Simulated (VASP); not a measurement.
Output of a VASP run:

**OSZICAR**
```
       N       E                     dE             d eps       ncg     rms          rms(c)
DAV:   1     0.102073273339E+03    0.10207E+03   -0.10051E+04   592   0.125E+03
DAV:   2     0.239038570736E+01   -0.99683E+02   -0.96195E+02   704   0.252E+02
DAV:   3    -0.167476102573E+01   -0.40651E+01   -0.40565E+01   626   0.461E+01
DAV:   4    -0.170285755984E+01   -0.28097E-01   -0.28095E-01   674   0.462E+00
DAV:   5    -0.170326331801E+01   -0.40576E-03   -0.40576E-03   668   0.532E-01    0.299E+00
DAV:   6    -0.136646857357E+01    0.33679E+00   -0.69325E-01   650   0.500E+00    0.198E+00
DAV:   7    -0.134378479458E+01    0.22684E-01   -0.12887E-01   590   0.195E+00    0.119E+00
DAV:   8    -0.134366055842E+01    0.12424E-03   -0.20126E-02   608   0.113E+00    0.192E-01
DAV:   9    -0.134349036060E+01    0.17020E-03   -0.15275E-03   640   0.228E-01    0.988E-02
DAV:  10    -0.134373787899E+01   -0.24752E-03   -0.47059E-04   584   0.144E-01    0.251E-02
DAV:  11    -0.134373772128E+01    0.15770E-06   -0.92937E-06   688   0.244E-02
   1 F= -.13437377E+01 E0= -.13437377E+01  d E =-.134374E+01
       N       E                     dE             d eps       ncg     rms          rms(c)
DAV:   1    -0.154740903650E+01   -0.20367E+00   -0.36870E+00   560   0.166E+01    0.258E+00
DAV:   2    -0.137535220040E+01    0.17206E+00   -0.37417E-01   560   0.492E+00    0.782E-01
DAV:   3    -0.135372496557E+01    0.21627E-01   -0.82330E-02   560   0.240E+00    0.552E-01
DAV:   4    -0.135320817071E+01    0.51679E-03   -0.24491E-03   614   0.400E-01    0.146E-01
DAV:   5    -0.135317253533E+01    0.35635E-04   -0.34641E-04   608   0.128E-01    0.447E-02
DAV:   6    -0.135317686399E+01   -0.43287E-05   -0.30920E-05   578   0.417E-02    0.114E-02
DAV:   7    -0.135317733366E+01   -0.46967E-06   -0.27561E-06   546   0.131E-02
   2 F= -.13531773E+01 E0= -.13531773E+01  d E =-.943961E-02
       N       E                     dE             d eps       ncg     rms          rms(c)
DAV:   1    -0.139366947160E+01   -0.40493E-01   -0.75034E-01   560   0.756E+00    0.117E+00
DAV:   2    -0.135894892859E+01    0.34721E-01   -0.73758E-02   560   0.219E+00    0.357E-01
DAV:   3    -0.135445072580E+01    0.44982E-02   -0.17006E-02   560   0.110E+00    0.260E-01
DAV:   4    -0.135435488074E+01    0.95845E-04   -0.51719E-04   590   0.183E-01    0.610E-02
DAV:   5    -0.135434681905E+01    0.80617E-05   -0.88403E-05   608   0.653E-02    0.182E-02
DAV:   6    -0.135434746884E+01   -0.64979E-06   -0.76723E-06   578   0.214E-02
   3 F= -.13543475E+01 E0= -.13543475E+01  d E =-.106097E-01
```

**OUTCAR**
```
------------------------ aborting loop because EDIFF is reached ----------------------------------------
  FORCE on cell =-STRESS in cart. coord.  units (eV):
  Direction    XX          YY          ZZ          XY          YZ          ZX
  --------------------------------------------------------------------------------------
  Total       -0.0122385     -0.0122385     -0.0122385      0.0000000      0.0000000     -0.0000000
  in kB       -0.3625595     -0.3625595     -0.3625595      0.0000000      0.0000000     -0.0000000
  external PRESSURE =      -0.3625595 kB  Pullay stress =       0.0000000 kB
  volume of cell :       54.08
      direct lattice vectors                 reciprocal lattice vectors
     3.781699139  0.000000000  0.000000000     0.264431401  0.000000000 -0.000000000
     0.000000000  3.781699139  0.000000000     0.000000000  0.264431401  0.000000000
     0.000000000  0.000000000  3.781699139    -0.000000000  0.000000000  0.264431401
  FREE ENERGIE OF THE ION-ELECTRON SYSTEM (eV)
  ---------------------------------------------------
  free  energy   TOTEN  =        -1.3543474688 eV

  energy  without entropy=       -1.3543474688  energy(sigma->0) =       -1.35434747

 reached required accuracy - stopping structural energy minimisation
```
(Selected blocks of OUTCAR.)

**POSCAR**
```
TlCl
1
    3.8400000000     0.0000000000     0.0000000000
    0.0000000000     3.8400000000     0.0000000000
    0.0000000000     0.0000000000     3.8400000000
Tl Cl
1 1
Direct
  0.0000000000   0.0000000000   0.0000000000
  0.5000000000   0.5000000000   0.5000000000
```

Q: Write an INCAR and KPOINTS that could have produced this output.

A: This is not unique; one that fits is the input of the run itself, vdW-DF-cx, plane waves, VASP's PBE PAW potentials (set 64).

**KPOINTS**
```
K-points
0
gamma
6 6 6
0 0 0
```

**INCAR**
```
# general
SYSTEM  =TlCl
PREC    =Accurate
ENCUT   =520   # plane-wave cut-off (eV)
LREAL   =.FALSE.
LASPH   =.TRUE.   # aspherical one-centre terms

# electronic loop
EDIFF   =1E-6   # SCF stop (eV)
NELM    =100   # most electronic steps
ALGO    =Normal   # blocked Davidson
LMAXMIX =4

# smearing
ISMEAR  =0   # Gaussian
SIGMA   =0.05   # width (eV)

# functional
GGA     =CX
LUSE_VDW=.TRUE.
AGGAC   =0.0

# ions
IBRION  =2   # conjugate gradients
NSW     =60   # most ionic steps
ISIF    =3   # ions, shape and volume
EDIFFG  =-0.01   # ionic stop

# output
LWAVE   =.FALSE.
LCHARG  =.FALSE.
```

POTCAR, in this order: Tl_d Cl (PBE.64 set). Program: vasp_std.

Energy and stress use the plane-wave basis of the starting cell.

The compound is TlCl in the CsCl type structure. This run relaxes it. Symmetry was kept, so distortions that lower it aren't found.
